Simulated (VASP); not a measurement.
OSZICAR of a VASP run on graphene (elastic constants by finite differences, IBRION = 6):

**OSZICAR**
```
...
   7 F= -.20190141E+02 E0= -.20190141E+02  d E =-.136346E-12
       N       E                     dE             d eps       ncg     rms          rms(c)
DAV:   1    -0.202062294111E+02   -0.16089E-01   -0.89112E-01  2256   0.808E+00    0.611E-01
DAV:   2    -0.201904852586E+02    0.15744E-01   -0.23430E-02  2280   0.132E+00    0.325E-01
DAV:   3    -0.201833221980E+02    0.71631E-02   -0.22371E-02  2472   0.107E+00    0.815E-02
DAV:   4    -0.201833351325E+02   -0.12934E-04   -0.32884E-04  2816   0.171E-01    0.624E-02
DAV:   5    -0.201832718099E+02    0.63323E-04   -0.11705E-04  2664   0.852E-02    0.129E-02
DAV:   6    -0.201833447974E+02   -0.72987E-04   -0.22051E-05  2568   0.406E-02    0.201E-02
DAV:   7    -0.201834614719E+02   -0.11667E-03   -0.65185E-05  2352   0.480E-02    0.134E-02
DAV:   8    -0.201835371915E+02   -0.75720E-04   -0.32573E-06  2384   0.118E-02    0.274E-03
DAV:   9    -0.201835656310E+02   -0.28439E-04   -0.31719E-06  2320   0.991E-03    0.532E-03
DAV:  10    -0.201835939251E+02   -0.28294E-04   -0.11907E-06  2480   0.547E-03    0.120E-03
DAV:  11    -0.201836009420E+02   -0.70169E-05   -0.23108E-07  2768   0.220E-03    0.959E-04
DAV:  12    -0.201836052255E+02   -0.42836E-05   -0.16102E-07  2088   0.179E-03    0.242E-04
DAV:  13    -0.201836060877E+02   -0.86215E-06   -0.23362E-08  2632   0.777E-04    0.207E-04
DAV:  14    -0.201836066439E+02   -0.55626E-06   -0.22543E-08  2384   0.618E-04    0.184E-04
DAV:  15    -0.201836068356E+02   -0.19166E-06   -0.17098E-09  2648   0.240E-04    0.858E-05
DAV:  16    -0.201836069329E+02   -0.97342E-07   -0.38704E-10  2584   0.126E-04
   8 F= -.20183607E+02 E0= -.20183607E+02  d E =-.281682E-20
       N       E                     dE             d eps       ncg     rms          rms(c)
DAV:   1    -0.201956204465E+02   -0.12014E-01   -0.39577E-01  2112   0.585E+00    0.603E-01
DAV:   2    -0.201869659274E+02    0.86545E-02   -0.13714E-02  2416   0.125E+00    0.327E-01
DAV:   3    -0.201835258284E+02    0.34401E-02   -0.10926E-02  2400   0.101E+00    0.293E-02
DAV:   4    -0.201836092221E+02   -0.83394E-04   -0.93204E-04  2288   0.259E-01    0.247E-02
DAV:   5    -0.201836059536E+02    0.32685E-05   -0.24295E-05  2864   0.414E-02    0.314E-03
DAV:   6    -0.201836059634E+02   -0.98005E-08   -0.14898E-06  2728   0.115E-02    0.267E-03
DAV:   7    -0.201836059513E+02    0.12028E-07   -0.14314E-07  2560   0.374E-03
   9 F= -.20183606E+02 E0= -.20183606E+02  d E =-.268030E-20
       N       E                     dE             d eps       ncg     rms          rms(c)
DAV:   1    -0.202051988172E+02   -0.21593E-01   -0.32945E-01  1248   0.554E+00    0.277E-01
DAV:   2    -0.201989218854E+02    0.62769E-02   -0.71054E-03  1688   0.878E-01    0.171E-01
DAV:   3    -0.201897737091E+02    0.91482E-02   -0.31784E-03  1512   0.555E-01    0.116E-02
DAV:   4    -0.201895647658E+02    0.20894E-03   -0.30890E-04  1664   0.149E-01    0.765E-03
DAV:   5    -0.201893729587E+02    0.19181E-03   -0.66621E-06  1648   0.240E-02    0.713E-04
DAV:   6    -0.201893587378E+02    0.14221E-04   -0.64955E-07  1720   0.639E-03    0.338E-04
DAV:   7    -0.201893565545E+02    0.21833E-05   -0.23480E-08  1512   0.103E-03    0.146E-04
DAV:   8    -0.201893554778E+02    0.10767E-05   -0.50474E-09  1512   0.472E-04    0.714E-05
DAV:   9    -0.201893559860E+02   -0.50823E-06   -0.54548E-09  1520   0.344E-04    0.513E-05
DAV:  10    -0.201893559691E+02    0.16958E-07   -0.10268E-09  1592   0.140E-04
  10 F= -.20189356E+02 E0= -.20189356E+02  d E =-.128048E-12
       N       E                     dE             d eps       ncg     rms          rms(c)
DAV:   1    -0.201899620863E+02   -0.60610E-03   -0.51226E-01  1208   0.632E+00    0.280E-01
DAV:   2    -0.201897951300E+02    0.16696E-03   -0.74371E-03  1640   0.851E-01    0.168E-01
DAV:   3    -0.201893515796E+02    0.44355E-03   -0.59450E-04  1800   0.198E-01    0.115E-02
DAV:   4    -0.201893550614E+02   -0.34818E-05   -0.17228E-05  1760   0.394E-02    0.731E-03
DAV:   5    -0.201893559820E+02   -0.92055E-06   -0.82285E-07  1544   0.712E-03    0.110E-03
DAV:   6    -0.201893560154E+02   -0.33454E-07   -0.28848E-08  1552   0.125E-03
  11 F= -.20189356E+02 E0= -.20189356E+02  d E =-.134251E-12
       N       E                     dE             d eps       ncg     rms          rms(c)
DAV:   1    -0.201895364716E+02   -0.18049E-03   -0.37843E-01  1240   0.528E+00    0.189E-01
DAV:   2    -0.201896335614E+02   -0.97090E-04   -0.54796E-03  1576   0.698E-01    0.116E-01
DAV:   3    -0.201893620301E+02    0.27153E-03   -0.29898E-04  1568   0.145E-01    0.792E-03
DAV:   4    -0.201893617851E+02    0.24501E-06   -0.10844E-05  1704   0.310E-02    0.489E-03
DAV:   5    -0.201893597617E+02    0.20233E-05   -0.73297E-07  1600   0.674E-03    0.480E-04
DAV:   6    -0.201893598296E+02   -0.67869E-07   -0.25022E-08  1624   0.134E-03
  12 F= -.20189360E+02 E0= -.20189360E+02  d E =-.155307E-12
       N       E                     dE             d eps       ncg     rms          rms(c)
DAV:   1    -0.201898992451E+02   -0.53948E-03   -0.50768E-01  1216   0.632E+00    0.280E-01
DAV:   2    -0.201897946737E+02    0.10457E-03   -0.80924E-03  1608   0.855E-01    0.168E-01
DAV:   3    -0.201893551032E+02    0.43957E-03   -0.60210E-04  1632   0.199E-01    0.116E-02
DAV:   4    -0.201893589423E+02   -0.38391E-05   -0.20103E-05  1752   0.422E-02    0.751E-03
DAV:   5    -0.201893599422E+02   -0.99998E-06   -0.93645E-07  1496   0.757E-03    0.115E-03
DAV:   6    -0.201893599849E+02   -0.42688E-07   -0.41180E-08  1472   0.147E-03
  13 F= -.20189360E+02 E0= -.20189360E+02  d E =-.146034E-12
       N       E                     dE             d eps       ncg     rms          rms(c)
DAV:   1    -0.201831147816E+02    0.62452E-02   -0.73036E-01  2064   0.821E+00    0.219E-01
DAV:   2    -0.201832908315E+02   -0.17605E-03   -0.94967E-03  2744   0.983E-01    0.129E-01
DAV:   3    -0.201829400530E+02    0.35078E-03   -0.75550E-04  2768   0.268E-01    0.257E-02
DAV:   4    -0.201829377100E+02    0.23430E-05   -0.81274E-05  2880   0.808E-02    0.114E-02
DAV:   5    -0.201829347415E+02    0.29686E-05   -0.95314E-06  2584   0.305E-02    0.121E-03
DAV:   6    -0.201829347970E+02   -0.55576E-07   -0.71607E-07  3104   0.769E-03
  14 F= -.20182935E+02 E0= -.20182935E+02  d E =-.111082E-17
       N       E                     dE             d eps       ncg     rms          rms(c)
DAV:   1    -0.201851482539E+02   -0.22135E-02   -0.12391E+00  2048   0.101E+01    0.357E-01
DAV:   2    -0.201838379751E+02    0.13103E-02   -0.11283E-02  2536   0.110E+00    0.198E-01
DAV:   3    -0.201829289494E+02    0.90903E-03   -0.26105E-03  2576   0.501E-01    0.273E-02
DAV:   4    -0.201829454350E+02   -0.16486E-04   -0.25854E-04  2744   0.137E-01    0.182E-02
DAV:   5    -0.201829389971E+02    0.64379E-05   -0.17861E-05  2712   0.398E-02    0.211E-03
DAV:   6    -0.201829390140E+02   -0.16861E-07   -0.15277E-06  2536   0.109E-02    0.104E-03
DAV:   7    -0.201829390135E+02    0.44110E-09   -0.65883E-08  2520   0.225E-03
  15 F= -.20182939E+02 E0= -.20182939E+02  d E =-.106874E-17
       N       E                     dE             d eps       ncg     rms          rms(c)
DAV:   1    -0.201790639753E+02    0.38750E-02   -0.10834E+00   512   0.102E+01    0.201E-01
DAV:   2    -0.201824009975E+02   -0.33370E-02   -0.87930E-03   792   0.949E-01    0.120E-01
DAV:   3    -0.201868051755E+02   -0.44042E-02   -0.11960E-03   744   0.318E-01    0.104E-02
DAV:   4    -0.201871926059E+02   -0.38743E-03   -0.12238E-04   816   0.955E-02    0.506E-03
DAV:   5    -0.201873468521E+02   -0.15425E-03   -0.86452E-06   704   0.234E-02    0.889E-04
DAV:   6    -0.201873614846E+02   -0.14632E-04   -0.99774E-07   704   0.842E-03    0.764E-04
DAV:   7    -0.201873627182E+02   -0.12336E-05   -0.21720E-07   728   0.330E-03    0.417E-04
DAV:   8    -0.201873701532E+02   -0.74350E-05   -0.78490E-07   720   0.577E-03    0.231E-04
DAV:   9    -0.201873652609E+02    0.48923E-05   -0.20970E-07   768   0.299E-03    0.742E-05
DAV:  10    -0.201873659656E+02   -0.70467E-06   -0.10822E-08   792   0.873E-04    0.588E-05
DAV:  11    -0.201873670841E+02   -0.11186E-05   -0.73611E-09   696   0.388E-04    0.263E-05
DAV:  12    -0.201873671263E+02   -0.42178E-07   -0.27068E-09   688   0.235E-04
  16 F= -.20187367E+02 E0= -.20187367E+02  d E =-.112430E-12
       N       E                     dE             d eps       ncg     rms          rms(c)
DAV:   1    -0.201879681216E+02   -0.60104E-03   -0.21101E+00   512   0.136E+01    0.256E-01
DAV:   2    -0.201881044919E+02   -0.13637E-03   -0.12009E-02   728   0.118E+00    0.150E-01
DAV:   3    -0.201873872570E+02    0.71723E-03   -0.21301E-03   800   0.376E-01    0.160E-02
DAV:   4    -0.201873766079E+02    0.10649E-04   -0.19252E-04   752   0.124E-01    0.863E-03
DAV:   5    -0.201873645264E+02    0.12081E-04   -0.43205E-05   672   0.499E-02    0.165E-03
DAV:   6    -0.201873645739E+02   -0.47551E-07   -0.39956E-06   712   0.183E-02    0.114E-03
DAV:   7    -0.201873648368E+02   -0.26293E-06   -0.72292E-06   680   0.173E-02    0.475E-04
DAV:   8    -0.201873652826E+02   -0.44581E-06   -0.19925E-07   816   0.382E-03    0.273E-04
DAV:   9    -0.201873656616E+02   -0.37899E-06   -0.37957E-07   728   0.352E-03    0.164E-04
DAV:  10    -0.201873664383E+02   -0.77665E-06   -0.42163E-08   728   0.115E-03    0.644E-05
DAV:  11    -0.201873667940E+02   -0.35575E-06   -0.13694E-08   712   0.576E-04    0.662E-05
DAV:  12    -0.201873669738E+02   -0.17977E-06   -0.51582E-09   672   0.349E-04    0.337E-05
DAV:  13    -0.201873670217E+02   -0.47908E-07   -0.11049E-09   704   0.162E-04
  17 F= -.20187367E+02 E0= -.20187367E+02  d E =-.112573E-12
```

Task: Which electronic solver shows in the log?

Result: It is blocked Davidson (ALGO = Normal, or the opening steps of other solvers). The INCAR had ALGO = Normal.

Task: Can the final energy be trusted as converged?

Result: The calculation finished and met its thresholds, but the last energy belongs to a distorted geometry (displaced atoms or a strained cell). The undistorted sheet has -20.189362 eV. It stopped with EDIFF = 1E-7, NELM = 100 (LDA (Ceperley-Alder, Perdew-Zunger), plane waves, VASP's LDA PAW potentials (set 64)). The cell holds a wide vacuum, so values per volume refer to the whole cell.

The cell is a single flat sheet of graphene with vacuum.
